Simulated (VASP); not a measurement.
All values below come from PBE GGA, VASP's PBE PAW potentials (set 64) (plane waves; VASP).

The input files of a VASP run:

**KPOINTS**
```
k-points along high-symmetry lines
15
Line-mode
Reciprocal
  0.000000   0.000000   0.000000 ! GAMMA
 -0.500000  -0.500000   0.000000 ! X

 -0.500000  -0.500000   0.000000 ! X
 -0.375000  -0.375000   0.250000 ! U

 -0.375000  -0.000000   0.375000 ! K
  0.000000   0.000000   0.000000 ! GAMMA

  0.000000   0.000000   0.000000 ! GAMMA
  0.000000   0.000000   0.500000 ! L

  0.000000   0.000000   0.500000 ! L
 -0.500000  -0.250000   0.250000 ! W

 -0.500000  -0.250000   0.250000 ! W
 -0.500000  -0.500000   0.000000 ! X
```

**INCAR**
```
# general
SYSTEM  = InSb
PREC    = Accurate
ENCUT   = 520
LREAL   = .False.
LASPH   = .True.
ICHARG  = 11

# electronic loop
EDIFF   = 1E-6
NELM    = 100
ALGO    = Normal
LMAXMIX = 4

# smearing
ISMEAR  = 0
SIGMA   = 0.05

# functional
GGA     = PE

# output
LWAVE   = .False.
LCHARG  = .False.
```

File POSCAR:
```
InSb
1
    0.0000000000     3.3166614348     3.3166614348
    3.3166614348    -0.0000000000     3.3166614348
    3.3166614348     3.3166614348    -0.0000000000
In Sb
1 1
Direct
  1.0000000000   1.0000000000   1.0000000000
  0.2500000000   0.2500000000   0.2500000000
```

POTCAR, in this order: In_d Sb (PBE.64 set). Program: vasp_std. Read from the step before: CHGCAR.

Output of the run:

### OUTCAR
```
 ion  position               nearest neighbor table
   1  0.000  0.000  0.000-   2 2.87   2 2.87   2 2.87   2 2.87
   2  0.250  0.250  0.250-   1 2.87   1 2.87   1 2.87   1 2.87
  LATTYP: Found a face centered cubic cell.
 ALAT       =     6.6333228696
 Subroutine PRICEL returns:
 Original cell was already a primitive cell.
 Subroutine GETGRP returns: Found 24 space group operations
The static configuration has the point symmetry T_d .
The dynamic configuration has the point symmetry T_d .
 Subroutine INISYM returns: Found 24 space group operations
   k-points           NKPTS =     90   k-points in BZ     NKDIM =     90   number of bands    NBANDS=     13
   number of dos      NEDOS =    301   number of ions     NIONS =      2
   total plane-waves  NPLWV =  46656
   dimension x,y,z NGX =    36 NGY =   36 NGZ =   36
   dimension x,y,z NGXF=    72 NGYF=   72 NGZF=   72
   ions per type =               1   1
   PREC   = accura    normal or accurate (medium, high low for compatibility)
   ISTART =      0    job   : 0-new  1-cont  2-samecut
   ICHARG =     11    charge: 1-file 2-atom 10-const
   ISPIN  =      1    spin polarized calculation?
   LNONCOLLINEAR =      F non collinear calculations
   LSORBIT =      F    spin-orbit coupling
   INIWAV =      1    electr: 0-lowe 1-rand  2-diag
   ENCUT  =  520.0 eV  38.22 Ry    6.18 a.u.   8.72  8.72  8.72*2*pi/ulx,y,z
   NELM   =    100;   NELMIN=  2; NELMDL= -5     # of ELM steps
   EDIFF  = 0.1E-05   stopping-criterion for ELM
   LREAL  =      F    real-space projection
   NLSPLINE    = F    spline interpolate recip. space projectors
   LMAXMIX     =    4 max onsite mixed and CHGCAR
   VOSKOWN=      0    Vosko Wilk Nusair interpolation
   EDIFFG = 0.1E-04   stopping-criterion for IOM
   NSW    =      0    number of steps for IOM
   NBLOCK =      1;   KBLOCK =      1    inner block; outer block
   IBRION =     -1    ionic relax: 0-MD 1-quasi-New 2-CG
   NFREE  =      0    steps in history (QN), initial steepest desc. (CG)
   ISIF   =      2    stress and relaxation
   ISYM   =      2    0-nonsym 1-usesym 2-fastsym
   TEIN   =    0.0    initial temperature
   TEBEG  =    0.0;   TEEND  =   0.0 temperature during run
...
```

### OSZICAR
```
       N       E                     dE             d eps       ncg     rms          rms(c)
DAV:   1     0.111388653711E+03    0.11139E+03   -0.81308E+03  2340   0.135E+03
DAV:   2     0.202594385799E+01   -0.10936E+03   -0.10696E+03  2435   0.305E+02
DAV:   3    -0.556648585249E+01   -0.75924E+01   -0.74792E+01  3035   0.865E+01
DAV:   4    -0.578061063121E+01   -0.21412E+00   -0.21368E+00  2865   0.174E+01
DAV:   5    -0.579009808092E+01   -0.94874E-02   -0.94869E-02  3387   0.297E+00
DAV:   6    -0.579031859052E+01   -0.22051E-03   -0.22051E-03  3037   0.417E-01
DAV:   7    -0.579032586707E+01   -0.72766E-05   -0.72771E-05  3420   0.718E-02
DAV:   8    -0.579032596525E+01   -0.98173E-07   -0.97577E-07  2060   0.963E-03
   1 F= -.57903260E+01 E0= -.57887768E+01  d E =-.309832E-02
```

**OUTCAR**
```
 val. band max:        4.3947871868   @ k =   0.0000   0.0000   0.0000

 cond. band min:       4.5794379569   @ k =   0.0000   0.0000   0.0357



 k-point     1 :       0.0000    0.0000    0.0000
  band No.  band energies     occupation
      1     -10.0827      2.00000
      2     -10.0827      2.00000
      3     -10.0827      2.00000
      4     -10.0161      2.00000
      5     -10.0161      2.00000
      6      -5.8958      2.00000
      7       3.8065      2.00000
      8       4.3948      1.46006
      9       4.3948      1.46006
     10       4.3948      1.46005
     11       7.3551      0.00000
     12       7.3551      0.00000
     13       7.3551      0.00000

 k-point     2 :      -0.0357   -0.0357    0.0000
  band No.  band energies     occupation
      1     -10.0836      2.00000
      2     -10.0823      2.00000
      3     -10.0823      2.00000
      4     -10.0162      2.00000
      5     -10.0159      2.00000
      6      -5.8818      2.00000
      7       3.5262      2.00000
      8       4.3444      1.95855
      9       4.3444      1.95855
     10       4.6703      0.00000
     11       7.3001      0.00000
     12       7.4239      0.00000
     13       7.4239      0.00000

 k-point     3 :      -0.0714   -0.0714    0.0000
  band No.  band energies     occupation
      1     -10.0860      2.00000
      2     -10.0811      2.00000
      3     -10.0811      2.00000
      4     -10.0166      2.00000
      5     -10.0157      2.00000
      6      -5.8399      2.00000
      7       3.0720      2.00000
      8       4.2067      2.00000
      9       4.2067      2.00000
     10       5.1058      0.00000
     11       7.1576      0.00000
     12       7.6166      0.00000
     13       7.6166      0.00000

 k-point     4 :      -0.1071   -0.1071    0.0000
  band No.  band energies     occupation
      1     -10.0899      2.00000
      2     -10.0792      2.00000
      3     -10.0792      2.00000
      4     -10.0172      2.00000
...
```

The band edges printed in the OUTCAR don't bound a real gap. Bands 8 to 10 are degenerate and partly filled at Γ, while the 18 electrons fill only nine bands, so the gap is zero at this level. Real InSb is a semiconductor with a small gap, which PBE misses here.

The density is held fixed in this step, so its total energy and stress have no physical meaning. Unless said otherwise, spin-orbit coupling is left out, though it shifts the bands of the heavy elements here.

The compound is InSb in the zinc blende structure. It was relaxed first, which changed the volume by +7 %.
